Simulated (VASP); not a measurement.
# InBr₂F: screened Coulomb integrals of an active space by constrained RPA

InBr₂F, molecule in box, 4 atoms in the cell. PBE, constrained RPA for the effective Coulomb interaction; PAW potentials F_GW, In_d_GW, Br_GW (PBE set).

Room added around the molecule (Å): 8; Target states: HOMO-2 to LUMO+1; Empty bands asked for: 407; Cutoff of the response function (eV): 80.

## Input

INCAR.step1:
```
ENCUT = 490
PREC = Accurate
ISMEAR = -1
SIGMA = 0.02
LASPH = T
EDIFF = 1E-7
GGA = PE
ALGO = Normal
NELM = 150
LWAVE = T
LCHARG = F
```

INCAR.step2, as INCAR.step1 but for:
```
- NELM = 150
+ NELM = 40
+ NELMIN = 12
+ NBANDS = 424
+ LOPTICS = T
```

INCAR.step3:
```
SYSTEM = InBr2F
ENCUT = 490 ; PREC = Accurate
ISMEAR = -1 ; SIGMA = 0.02
LASPH = .True. ; GGA = PE
ALGO = CRPA ; NBANDS = 424
ENCUTGW = 80 ; PRECFOCK = Fast
LOCALIZED_BASIS = BLOCH ; LWAVE = .False.
LCHARG = .False. ; NCRPA_BANDS = 15 16 17 18 19
NTARGET_STATES = 15 16 17 18 19
```

KPOINTS:
```
k-points
0
Gamma
  1 1 1
```

POSCAR:
```
InBr2F
1.0
   10.8000000000      0.0000000000      0.0000000000
    0.0000000000     11.2800000000      0.0000000000
    0.0000000000      0.0000000000     11.1100000000
F In Br
1 1 2
Direct
    0.5571712900      0.6454920200      0.6398874900
    0.5208101800      0.5424689700      0.5057920800
    0.6296435200      0.3545079800      0.4980153100
    0.3703564800      0.6125310300      0.3601125100
```

Commands (each step's output is kept before the next begins):
```
cat potpaw_PBE.64/F_GW/POTCAR potpaw_PBE.64/In_d_GW/POTCAR potpaw_PBE.64/Br_GW/POTCAR > POTCAR
cp INCAR.step1 INCAR
mpirun -np 4 vasp_std > vasp.out
cp INCAR.step2 INCAR
mpirun -np 4 vasp_std > vasp.out
cp INCAR.step3 INCAR
mpirun -np 4 vasp_std > vasp.out
```

## Result

- Screened Coulomb integral, mean over all pairs of target states (eV): 5.63
- Bare Coulomb integral, mean over all pairs (eV): 6.76
- Screened exchange between different states, mean (eV): 0.38
- Bare exchange between different states, mean (eV): 0.65

Target levels:

| Band | Energy (eV) | Occupation |
|---|---|---|
| 15 | -7.21 | 1.00 |
| 16 | -7.20 | 1.00 |
| 17 | -7.09 | 1.00 |
| 18 | -3.35 | 0.00 |
| 19 | -1.91 | 0.00 |

Screened density-density integrals (eV):

| Band | 15 | 16 | 17 | 18 | 19 |
|---|---|---|---|---|---|
| 15 | 6.20 | 5.74 | 6.24 | 5.39 | 5.08 |
| 16 | 5.74 | 6.35 | 5.82 | 5.36 | 5.23 |
| 17 | 6.24 | 5.82 | 6.41 | 5.37 | 5.06 |
| 18 | 5.39 | 5.36 | 5.37 | 5.79 | 5.63 |
| 19 | 5.08 | 5.23 | 5.06 | 5.63 | 6.09 |

Screened exchange integrals (eV):

| Band | 15 | 16 | 17 | 18 | 19 |
|---|---|---|---|---|---|
| 15 | 6.20 | 0.26 | 1.91 | 0.17 | 0.04 |
| 16 | 0.26 | 6.35 | 0.28 | 0.12 | 0.23 |
| 17 | 1.91 | 0.28 | 6.41 | 0.15 | 0.04 |
| 18 | 0.17 | 0.12 | 0.15 | 5.79 | 0.54 |
| 19 | 0.04 | 0.23 | 0.04 | 0.54 | 6.09 |

Bare density-density integrals (eV):

| Band | 15 | 16 | 17 | 18 | 19 |
|---|---|---|---|---|---|
| 15 | 7.76 | 7.26 | 7.89 | 6.31 | 5.64 |
| 16 | 7.26 | 8.12 | 7.47 | 6.25 | 5.77 |
| 17 | 7.89 | 7.47 | 8.22 | 6.26 | 5.56 |
| 18 | 6.31 | 6.25 | 6.26 | 7.00 | 6.77 |
| 19 | 5.64 | 5.77 | 5.56 | 6.77 | 7.48 |

VASP 6.6.1 took 281 s on 4 cores (Intel Xeon Platinum 8488C (Sapphire Rapids)), a shared host.
